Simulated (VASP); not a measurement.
All values below come from PBE GGA, VASP's PBE PAW potentials (set 64) (plane waves; VASP 6.6.1).

The input files of a VASP run:

**KPOINTS**
```
Automatic mesh
0
gamma
  6 6 6
```

### INCAR
```
ALGO = Normal
EDIFF = 1E-6
ENCUT = 520
GGA = PE
ISMEAR = 0
LASPH = T
LCHARG = T
LMAXMIX = 4
LREAL = F
LWAVE = F
NELM = 100
PREC = Accurate
SIGMA = 0.05
SYSTEM = Sn
```

**POSCAR**
```
Sn
6.6537710
  0.0000000000   0.4999999992   0.4999999992
  0.4999999992   0.0000000000   0.4999999992
  0.4999999992   0.4999999992   0.0000000000
Sn
2
direct
  0.0000000000   0.0000000000   0.0000000000
  0.2500000000   0.2500000000   0.2500000000
```

POTCAR, in this order: Sn_d (PBE.64 set). Program: vasp_std.

The resulting files:

OUTCAR:
```
 ion  position               nearest neighbor table
   1  0.000  0.000  0.000-   2 2.88   2 2.88   2 2.88   2 2.88
   2  0.250  0.250  0.250-   1 2.88   1 2.88   1 2.88   1 2.88
  LATTYP: Found a face centered cubic cell.
 ALAT       =     6.6537709892
 Subroutine PRICEL returns:
 Original cell was already a primitive cell.
 Subroutine GETGRP returns: Found 48 space group operations
The static configuration has the point symmetry T_d .
 The point group associated with its full space group is O_h .
The dynamic configuration has the point symmetry T_d .
 Subroutine INISYM returns: Found 48 space group operations
 Subroutine IBZKPT returns following result:
 Found     16 irreducible k-points:

 Following reciprocal coordinates:
            Coordinates               Weight
  0.000000  0.000000  0.000000      1.000000
  0.166667  0.000000  0.000000      8.000000
  0.333333  0.000000  0.000000      8.000000
  0.500000  0.000000  0.000000      4.000000
  0.166667  0.166667  0.000000      6.000000
  0.333333  0.166667  0.000000     24.000000
  0.500000  0.166667  0.000000     24.000000
 -0.333333  0.166667  0.000000     24.000000
 -0.166667  0.166667  0.000000     12.000000
  0.333333  0.333333  0.000000      6.000000
  0.500000  0.333333  0.000000     24.000000
 -0.333333  0.333333  0.000000     12.000000
  0.500000  0.500000  0.000000      3.000000
  0.500000  0.333333  0.166667     24.000000
 -0.333333  0.333333  0.166667     24.000000
 -0.333333  0.500000  0.166667     12.000000
   k-points           NKPTS =     16   k-points in BZ     NKDIM =     16   number of bands    NBANDS=     18
   number of dos      NEDOS =    301   number of ions     NIONS =      2
   total plane-waves  NPLWV =  46656
   dimension x,y,z NGX =    36 NGY =   36 NGZ =   36
   dimension x,y,z NGXF=    72 NGYF=   72 NGZF=   72
   ions per type =               2
   PREC   = accura    normal or accurate (medium, high low for compatibility)
...
```

OSZICAR:
```
       N       E                     dE             d eps       ncg     rms          rms(c)
DAV:   1     0.209158608879E+03    0.20916E+03   -0.15209E+04   578   0.218E+03
DAV:   2     0.125638918219E+02   -0.19659E+03   -0.19409E+03   586   0.443E+02
DAV:   3    -0.703580944713E+01   -0.19600E+02   -0.19380E+02   646   0.146E+02
DAV:   4    -0.768000490921E+01   -0.64420E+00   -0.64377E+00   664   0.292E+01
DAV:   5    -0.770517439574E+01   -0.25169E-01   -0.25169E-01   770   0.530E+00    0.292E+00
DAV:   6    -0.767340320952E+01    0.31771E-01   -0.27949E-02   684   0.235E+00    0.171E+00
DAV:   7    -0.765813678556E+01    0.15266E-01   -0.45595E-02   628   0.246E+00    0.168E-01
DAV:   8    -0.765990557912E+01   -0.17688E-02   -0.51185E-03   630   0.926E-01    0.588E-02
DAV:   9    -0.766037451573E+01   -0.46894E-03   -0.65871E-04   678   0.165E-01    0.161E-02
DAV:  10    -0.766039412607E+01   -0.19610E-04   -0.44217E-05   676   0.619E-02    0.600E-03
DAV:  11    -0.766039954965E+01   -0.54236E-05   -0.96148E-06   460   0.192E-02    0.150E-03
DAV:  12    -0.766039964938E+01   -0.99732E-07   -0.27635E-07   396   0.669E-03
   1 F= -.76603996E+01 E0= -.76601384E+01  d E =-.522447E-03
```

### OUTCAR
```
------------------------ aborting loop because EDIFF is reached ----------------------------------------
  FORCE on cell =-STRESS in cart. coord.  units (eV):
  Direction    XX          YY          ZZ          XY          YZ          ZX
  --------------------------------------------------------------------------------------
  Total        0.0043960      0.0043960      0.0043960     -0.0000000     -0.0000000      0.0000000
  in kB        0.0956370      0.0956370      0.0956370     -0.0000000     -0.0000000      0.0000000
  external PRESSURE =       0.0956370 kB  Pullay stress =       0.0000000 kB
  volume of cell :       73.65
      direct lattice vectors                 reciprocal lattice vectors
     0.000000000  3.326885495  3.326885495    -0.150290715  0.150290715  0.150290715
     3.326885495  0.000000000  3.326885495     0.150290715 -0.150290715  0.150290715
     3.326885495  3.326885495  0.000000000     0.150290715  0.150290715 -0.150290715
 POSITION                                       TOTAL-FORCE (eV/Angst)
 -----------------------------------------------------------------------------------
      0.00000      0.00000      0.00000         0.000000      0.000000      0.000000
      1.66344      1.66344      1.66344        -0.000000     -0.000000     -0.000000
 -----------------------------------------------------------------------------------
    total drift:                                0.000000      0.000000      0.000000
  FREE ENERGIE OF THE ION-ELECTRON SYSTEM (eV)
  ---------------------------------------------------
  free  energy   TOTEN  =        -7.6603996494 eV

  energy  without entropy=       -7.6598772020  energy(sigma->0) =       -7.66013843
```
(Selected blocks of OUTCAR.)

The compound is Sn in the diamond structure, grey tin, stable below 13 °C. It was relaxed first, which changed the volume by +8 %.
